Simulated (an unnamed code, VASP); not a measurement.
GaF in VASP and in the unnamed code

```
CELL_PARAMETERS angstrom
2.88766 0.00000 0.00000
0.00000 2.88766 0.00000
0.00000 0.00000 3.91613
ATOMIC_POSITIONS crystal
Ga 0.00000 0.00000 0.00000
F 0.50000 0.50000 0.50000
```

Change from the starting cell: species swapped into the MgIn type (P4/mmm, No. 123).

Alike in both runs: task relaxation of cell and atoms; functional PBE; k mesh 6 × 6 × 4; occupations gaussian, width 0.1 eV; no spin polarisation.

|  | VASP | unnamed code |
| --- | --- | --- |
| version | VASP 6.6.1 | unnamed code |
| potentials or method | VASP PAW PBE potentials, release 64 (Ga_d, F) | scalar-relativistic, plane waves, PAW |
| plane-wave cutoff (eV) | 600 | 420 |
| valence electrons in the cell | 20 | 20 |

```tsv
	VASP	unnamed code	unnamed code less VASP
gap on the k mesh at the Fermi level, each at its own relaxed structure (eV)	0.34	0.31	-0.029
relaxed volume (Å³/atom)	15.96	15.91	-0.051
relaxed cell length with the largest relative difference (Å)	3.156	3.149	-0.0071
energy change over the relaxation (meV/atom)	-125	-125	+0.5
```

A k mesh can miss the band edges.

Cost of the runs:

- unnamed code: 5 s of wall time on 1 thread of an AMD EPYC 9R45 (Zen 5), started by `dft run input.yaml --threads 1 --pin off --max-ram 2048MiB --backend cpu --events-out ev --progress --plain --runs-dir out`.

Each run was timed once on a shared host, so it is rough. The unnamed code's time covers its whole relaxation, of 9 steps. The unnamed code was a development build. These times show the scale of the cost.
